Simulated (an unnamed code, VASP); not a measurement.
# TiSe2 in two plane-wave programs, part 2 of 2

One calculation is typed for both programs; each brings its own data sets. How far apart do they land? The cell is taken from a series of runs on this material, whose earlier steps may have relaxed, scaled, displaced or heated it; both programs get it as it stands.

VASP 6.6.1 and the unnamed code.

So far: Starting point; VASP: zone-centre phonons, PBEsol.

## Step 3: unnamed code: zone-centre phonons, PBEsol

Level of this step: the unnamed code beside VASP: Kohn-Sham DFT, plane waves, PBEsol (unnamed code).

The unnamed code runs on its PAW soft_1 files.

The same cell, functional, mesh and smearing now go to the unnamed code, which takes its cutoff from its data sets.

The input, input.yaml:

```yaml
crystal:
  lattice:
    - [3.3966997117, 0.0, 0.0]
    - [-1.6983498558, 3.0016614687, 0.0]
    - [0.0, 0.0, 29.9272]
  atoms:
    - { symbol: Ti, position: [0.0, 0.0, 0.3341441899] }
    - { symbol: Se, position: [0.3317313469, 0.6634626938, 0.3864948263] }
    - { symbol: Se, position: [0.6682686531, 0.3365373062, 0.2817935535] }
  periodic: [true, true, false]
kpoints:
  mp_grid: { grid: [15, 15, 1] }
hamiltonian:
  xc: pbesol
  pseudopotentials: { kind: paw, paw: { folder: soft_1 }, xc_functional: pbe }
scf:
  occupations: { method: methfessel_paxton, width: 0.2 }
output:
  eigenvalues: true
phonons:
  method: dfpt
```

Started as:

```sh
$ dft run input.yaml --threads 4 --pin off --max-ram 16384MiB --backend cpu --events-out ev --progress --plain --runs-dir out
```

Numbers of over 12 decimals in the logs are rounded to 6 here.

Log:

```text
Warning: crystal.symmetry: narrowed to the stabiliser of the run's FFT grids — unitary ops 4 → 2. A phonons.method: dfpt run fills in the rows of the dynamical matrix that it does not solve by its symmetry operations, which is exact only for operations that map its FFT grids onto themselves: filled in by any other, the frequencies could depend on the order in which like atoms are typed, or, by more than the grids' own error, on where the crystal sits among the grids' points. Excluded: 2 operations. The run can therefore solve more perturbations, solve them on more k-points, or both, and cost more. [rest of the remark cut]
Engine: dft, aarch64-unknown-linux-gnu
Pseudopotentials: kind: paw
Pseudopotential: Ti, paw, valence charge 12, recommended cutoff 420 eV (normal), soft_1/Ti.paw
Pseudopotential: Se, paw, valence charge 16, recommended cutoff 420 eV (normal), soft_1/Se.paw
Functional definition: PBEsol
  exchange = pbesol_x
  correlation = pbesol_c
Crystal: 3 atoms, lattice volume = 305.130 Å³
Basis set: ecut = 420 eV, 5963 PW (Γ), exchange–correlation on 48×48×432 points (8 copies of the dense FFT grid, shifted against one another)
Bands: 27, of which v1, the nominal top of the filled ones, is band 22 counted from 1 (21 counted from 0)
Symmetry: 4 space group operations
k-points: 64 of 225 (irreducible under 2 space group operations, time reversal used)
Non-local potential: Ti, projectors of the file, l = 0: 3, l = 1: 2, l = 2: 3, l = 3: 1
Non-local potential: Se, projectors of the file, l = 0: 2, l = 1: 2, l = 2: 3, l = 3: 1
PAW form: soft (Blöchl's): semilocal exchange-correlation on the pseudo side does not see the compensation charge
PAW frozen core: Ti, regenerated for the run's functional, and the local potential with it (the file was generated under x = pbe(κ = 0.804, μ = 0.219515), c = pbe(β = 0.066725))
PAW frozen core: Se, regenerated for the run's functional, and the local potential with it (the file was generated under x = pbe(κ = 0.804, μ = 0.219515), c = pbe(β = 0.066725))
PAW one-centre angular grid: Ti, 590 points (default); XC on 64 Gauss nodes
PAW one-centre angular grid: Se, 590 points (default); XC on 64 Gauss nodes
Initial density: superposition of atomic densities (neutral atoms: chi_scale 0, normalization atom)
Initial wavefunctions: pseudopotential atomic-orbital guess
Functional: x = pbesol(κ = 0.804, μ = 0.123457), c = pbesol(β = 0.046)
SCF iter   1: F=—  HF=-13326.229667 eV  |F-HF|=—  |Δ(HF+E_count)|=         —  Δρ=2.15e-2  dr2=1.88e0  ethr=3.10e-3  ⟨swp⟩=11.4  Hψ=10272  notcnv=0
preconditioner: auto → LDOS  [metal: Δε(μ)=0.024 eV  Ē_g=7.744 eV  σ=0.200 eV  W_gap=0.10  n_scr=18 (ndim 8)  ℏωp=8.5 eV  f_vac=0.763  D(μ)=0.70/eV (n_scr^D=6)  β→1.0]
SCF iter   2: F=—  HF=-13326.486492 eV  |F-HF|=—  |Δ(HF+E_count)|=   2.57e-1  S|Δr|=    0.00e0  Δρ=2.09e-2  dr2=2.56e0  ethr=3.10e-3  ⟨swp⟩=4.0  Hψ=4803  notcnv=0  defer=8
SCF iter   3: F=—  HF=-13325.652819 eV  |F-HF|=—  |Δ(HF+E_count)|=   8.34e-1  S|Δr|=    0.00e0  Δρ=2.47e-3  dr2=1.75e-2  ethr=3.10e-3  ⟨swp⟩=4.1  Hψ=3899  notcnv=0  defer=8
SCF iter   4: F=—  HF=-13325.665504 eV  |F-HF|=—  |Δ(HF+E_count)|=   1.27e-2  S|Δr|=    0.00e0  Δρ=1.44e-3  dr2=5.71e-3  ethr=3.99e-5  ⟨swp⟩=3.4  Hψ=4238  notcnv=0  defer=6
SCF iter   5: F=—  HF=-13325.664256 eV  |F-HF|=—  |Δ(HF+E_count)|=   1.25e-3  S|Δr|=    0.00e0  Δρ=7.19e-4  dr2=8.10e-4  ethr=1.30e-5  ⟨swp⟩=2.3  Hψ=2260  notcnv=0  defer=6
SCF iter   6: F=—  HF=-13325.664053 eV  |F-HF|=—  |Δ(HF+E_count)|=   2.04e-4  S|Δr|=    0.00e0  Δρ=3.18e-4  dr2=9.80e-4  ethr=1.84e-6  ⟨swp⟩=3.4  Hψ=3772  notcnv=0  defer=6
SCF iter   7: F=—  HF=-13325.663946 eV  |F-HF|=—  |Δ(HF+E_count)|=   1.07e-4  S|Δr|=    0.00e0  Δρ=3.62e-5  dr2=4.61e-6  ethr=1.84e-6  ⟨swp⟩=2.1  Hψ=2279  notcnv=0  defer=6
SCF iter   8: F=—  HF=-13325.663940 eV  |F-HF|=—  |Δ(HF+E_count)|=   5.38e-6  S|Δr|=    0.00e0  Δρ=1.03e-5  dr2=1.67e-6  ethr=1.05e-8  ⟨swp⟩=4.0  Hψ=3950  notcnv=0  defer=6
SCF iter   9: F=—  HF=-13325.663996 eV  |F-HF|=—  |Δ(HF+E_count)|=   5.61e-5  S|Δr|=    0.00e0  Δρ=2.37e-6  dr2=3.00e-8  ethr=3.79e-9  ⟨swp⟩=2.7  Hψ=2366  notcnv=0  defer=6
SCF iter  10: F=—  HF=-13325.663996 eV  |F-HF|=—  |Δ(HF+E_count)|=   8.10e-8  S|Δr|=    0.00e0  Δρ=8.91e-7  dr2=7.11e-9  ethr=6.82e-11  ⟨swp⟩=3.5  Hψ=3912  notcnv=0  defer=6
SCF iter  11: F=—  HF=-13325.663996 eV  |F-HF|=—  |Δ(HF+E_count)|=   1.71e-9  S|Δr|=    0.00e0  Δρ=1.01e-7  dr2=1.31e-10  ethr=1.62e-11  ⟨swp⟩=3.7  Hψ=3784  notcnv=0  defer=6
SCF iter  12: F=-13325.663996 eV  HF=-13325.663996 eV  |F-HF|=1.82e-10  |Δ(HF+E_count)|=   4.37e-9  S|Δr|=    0.00e0  Δρ=4.80e-8  dr2=6.32e-12  ethr=1.00e-12  ⟨swp⟩=13.3  Hψ=13660  notcnv=0
SCF 1 converged in 12 iterations: F = -13325.663996 eV  dr2 = 6.32e-12
  greatest PAW one-centre occupation: 1.000 electrons in one spin orbital (limit 2), on the Se atom at site 2 (counted from 0), in its partial waves of l = 2
DFPT response loops at Γ: preconditioner auto → none (partly filled bands, converged f_vac=0.771); β = 0.50; Broyden in place of MSR1
SCF converged after 12 iterations
Stability not checked: this state was not tested for a lower state beside it, because cold or Methfessel-Paxton smearing, or corrected tetrahedra, fill the levels in a way that the test cannot read (fill_not_monotonic; see scf.lower_state_search)
Free energy (F): -13325.663996 eV
Harris-Foulkes:  -13325.663996 eV  (|F-HF|=1.82e-10)
Internal energy: -13325.665809 eV  (E = F + TS)
E sigma→0 (E₀):  -13325.664450 eV
Entropy (-TS):   0.001813 eV (0.604 meV/atom)
Fermi energy:    -5.285079 eV
Step filling:    the computed levels leave a gap of 0.0536 eV = 0.3 smearing widths at the electron count; against every level under it full and every level over it empty, smearing changes F+E_penalty+E_count by +0.880 meV and its σ→0 estimate by +0.427 meV
--- Per-component energies (eV) ---
  E_band       = -1576.779746
  E_kinetic    = 502.472784
  E_local      = -106556.224524  (includes V_loc(G=0)·N_el)
  E_nonlocal   = -644.516313
  E_hartree    = 52999.280125
  E_xc         = -285.185954
  E_vxc        = -326.632113  (∫ρ·V_xc dr)
  E_paw        = -5188.963163  (= ΣΔE_a)
  E_vpaw       = -550.439208  (= ΣTr[D̂ρ^β])
  E_aug_tail   = -0.000782  (compensation charges beyond the density's cutoff)
  E_ewald      = 45845.315730
  E_core_change = 2.156288  (= ΣΔE_core)
  E_smearing   = 0.001813  (= −TS)
  E_closure    = 0.000000  (closes the sum)
  Σ components = -13325.663996   (vs F -13325.663996, Δ=0.00e0)
--- Band table (eV; the first three rows and the last of 64) ---
  k-point 0: bands = [... 18 lower, -7.2436, -6.9216, -4.7548, -4.6553, -4.6016, -4.5227, -4.4394, -1.5346, ... 1 higher]
  k-point 1: bands = [... 18 lower, -7.2289, -6.6851, -5.3818, -4.9991, -4.6551, -4.1657, -4.1233, -1.8337, ... 1 higher]
  k-point 2: bands = [... 18 lower, -7.1948, -6.4775, -6.3134, -5.4030, -4.7401, -3.9073, -3.8069, -2.3408, ... 1 higher]
  k-point 63: bands = [... 18 lower, -8.1638, -7.9329, -7.7487, -7.0358, -4.3324, -3.8889, -3.3116, -2.6721, ... 1 higher]
--- Phonons (Γ-DFPT): 9 representative perturbations + reference, on 64 of 225 k-points (Σ response iterations 46) ---
  ASR residual: 3.638e-5 → 0.000e0 eV/Å²; symmetrization residual: 9.188e-6 eV/Å²
  The last average, over the group as it would stand without the narrowing to the FFT grids, took up to 5.028e-6 eV/Å² of the zone centre's force constants
  ASR residual per site (eV/Å²): 3.64e-5 8.07e-6 2.69e-6
  Γ frequencies (cm⁻¹): 0.00 0.00 0.00 136.53 136.67 154.31 158.29 196.32 314.97
  non-analytic LO–TO correction: not included (Born effective charges unavailable; polar crystals: no LO–TO splitting at Γ)
```

It took 5.1 min on 4 threads of Arm Neoverse N1, shared host; peak memory 2 GiB.

In the SCF lines HF is the Harris–Foulkes energy and dr2 the Hartree energy of the density residual, in eV; the loop may stop once dr2 is under the threshold and the program's other checks hold. Hψ counts applications of the Hamiltonian.

## Step 4: Differences

Known differences besides the potentials themselves: the unnamed code cuts the interaction across the vacuum, VASP repeats the sheet without a dipole correction; the data sets hold 44 valence electrons in the unnamed code (on its PAW soft_1 files) and 24 in VASP; the cutoff is 420 eV in the unnamed code and 500 eV in VASP; the unnamed code makes its cores anew for this functional, VASP keeps those of its PBE data sets. Total energies have different zeros and are not compared.

Both answers:

```
             quantity  unnamed  VASP  difference
optical mode 1 (cm⁻¹)   136.5  136.8     -0.20 %
optical mode 2 (cm⁻¹)   136.7  137.2     -0.39 %
optical mode 3 (cm⁻¹)   154.3  156.1     -1.16 %
optical mode 4 (cm⁻¹)   158.3  160.9     -1.64 %
optical mode 5 (cm⁻¹)   196.3  196.6     -0.13 %
optical mode 6 (cm⁻¹)   315.0  315.9     -0.30 %
```

Modes are paired by rising frequency, not by their patterns, so a pair may set unlike modes beside each other; they are those without the splitting of longitudinal modes. Where the cell holds vacuum, a pressure given here is an average over it and none of the material.

## Step 5: Summary of results

* r.m.s. difference of the optical zone-centre modes, each program's sorted by frequency (zone-centre phonons, PBEsol): 1.4 cm⁻¹
* difference in optical mode 4 (zone-centre phonons, PBEsol): -1.6 %

**Reading.** The r.m.s. difference of the optical zone-centre modes, each program's sorted by frequency is 1.4 cm⁻¹ (zone-centre phonons, PBEsol). The data sets hold unlike numbers of valence electrons (44 in the unnamed code and 24 in VASP), so part of the differences may come from the potentials. Among the rows given in per cent, the largest difference of the zone-centre phonons, PBEsol pair is in optical mode 4, -1.6 %. Such differences can come from data sets, numerical settings and the points named under the comparisons, not from the functional's error against experiment.

[Lines on the potential files, build, host, timing and source positions are cut from VASP's logs without a mark.]

[Logs are printed without paths, hosts, clocks, repeated set-up lines and the standing remarks that a program may print on its own settings, such as how far it seeks lower states.]

[Hosts, paths, dates, database ids (printed as entryN), source tags and the programs' standing remarks are cut or masked in the printed files.]

[VASP runs that did not converge can be left out without a line of their own.]
